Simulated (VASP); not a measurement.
```yaml
crystal:
  lattice:
    - [-1.64192, 1.64192, 1.64192]
    - [1.64192, -1.64192, 1.64192]
    - [1.64192, 1.64192, -1.64192]
  atoms:
    - { symbol: Ta, position: [0.00000, 0.00000, 0.00000] }
```

All values below come from PBEsol GGA, VASP's PBE PAW potentials (set 64) (plane waves; VASP). Run with 480 eV cut-off, 18×18×18 Γ-centred mesh, first-order Methfessel-Paxton smearing of 0.10 eV, potentials Ta_pv.

Unless said otherwise, spin-orbit coupling is left out, though it shifts the bands of the heavy elements here.

Each row applies one change to this cell, which was relaxed at other settings and keeps the small stress of the first row; at a fixed cut-off the stress holds a Pulay part, so it need not integrate to ΔE exactly. Stress is in GPa, positive when the cell is compressed.

```json
[
 {"change": "none", "ΔE (meV/atom)": "0.0", "σxx": "-0.50", "σyy": "-0.50", "σzz": "-0.50", "largest shear component, with its sign (GPa)": "0.00", "largest force (eV/Å)": "0.000"},
 {"change": "isotropic strain of +0.5 %", "ΔE (meV/atom)": "3.2", "σxx": "-3.47", "σyy": "-3.47", "σzz": "-3.47", "largest shear component, with its sign (GPa)": "0.00", "largest force (eV/Å)": "0.000"},
 {"change": "isotropic strain of -0.5 %", "ΔE (meV/atom)": "1.9", "σxx": "2.67", "σyy": "2.67", "σzz": "2.67", "largest shear component, with its sign (GPa)": "0.00", "largest force (eV/Å)": "0.000"},
 {"change": "isotropic strain of +1.0 %", "ΔE (meV/atom)": "11.2", "σxx": "-6.27", "σyy": "-6.27", "σzz": "-6.27", "largest shear component, with its sign (GPa)": "0.00", "largest force (eV/Å)": "0.000"},
 {"change": "isotropic strain of -1.0 %", "ΔE (meV/atom)": "9.1", "σxx": "6.09", "σyy": "6.09", "σzz": "6.09", "largest shear component, with its sign (GPa)": "0.00", "largest force (eV/Å)": "0.000"},
 {"change": "isotropic strain of +1.5 %", "ΔE (meV/atom)": "[?]", "σxx": "[?]", "σyy": "[?]", "σzz": "[?]", "largest shear component, with its sign (GPa)": "[?]", "largest force (eV/Å)": "[?]"},
 {"change": "isotropic strain of -1.5 %", "ΔE (meV/atom)": "21.9", "σxx": "9.80", "σyy": "9.80", "σzz": "9.80", "largest shear component, with its sign (GPa)": "0.00", "largest force (eV/Å)": "0.000"},
 {"change": "isotropic strain of +2.0 %", "ΔE (meV/atom)": "41.3", "σxx": "-11.43", "σyy": "-11.43", "σzz": "-11.43", "largest shear component, with its sign (GPa)": "0.00", "largest force (eV/Å)": "0.000"},
 {"change": "isotropic strain of -2.0 %", "ΔE (meV/atom)": "40.9", "σxx": "13.82", "σyy": "13.82", "σzz": "13.82", "largest shear component, with its sign (GPa)": "0.00", "largest force (eV/Å)": "0.000"},
 {"change": "isotropic strain of +2.5 %", "ΔE (meV/atom)": "63.1", "σxx": "-13.78", "σyy": "-13.78", "σzz": "-13.78", "largest shear component, with its sign (GPa)": "0.00", "largest force (eV/Å)": "0.000"},
 {"change": "isotropic strain of -2.5 %", "ΔE (meV/atom)": "66.3", "σxx": "18.06", "σyy": "18.06", "σzz": "18.06", "largest shear component, with its sign (GPa)": "0.00", "largest force (eV/Å)": "0.000"},
 {"change": "isotropic strain of +3.0 %", "ΔE (meV/atom)": "89.0", "σxx": "-15.98", "σyy": "-15.98", "σzz": "-15.98", "largest shear component, with its sign (GPa)": "0.00", "largest force (eV/Å)": "0.000"},
 {"change": "isotropic strain of -3.0 %", "ΔE (meV/atom)": "[?]", "σxx": "[?]", "σyy": "[?]", "σzz": "[?]", "largest shear component, with its sign (GPa)": "[?]", "largest force (eV/Å)": "[?]"}
]
```

Question: What belongs in the gaps?

Answer: 
- isotropic strain of -3.0 %, ΔE (meV/atom): 98.3
- isotropic strain of -3.0 %, σxx: 22.49
- isotropic strain of -3.0 %, σyy: 22.49
- isotropic strain of -3.0 %, σzz: 22.49
- isotropic strain of -3.0 %, largest shear component, with its sign (GPa): 0.00
- isotropic strain of -3.0 %, largest force (eV/Å): 0.000
- isotropic strain of +1.5 %, ΔE (meV/atom): 24.0
- isotropic strain of +1.5 %, σxx: -8.93
- isotropic strain of +1.5 %, σyy: -8.93
- isotropic strain of +1.5 %, σzz: -8.93
- isotropic strain of +1.5 %, largest shear component, with its sign (GPa): 0.00
- isotropic strain of +1.5 %, largest force (eV/Å): 0.000

Failed runs are left out, and for metals the shear rows, which the mesh's noise covers.

The compound is Ta in the bcc structure.
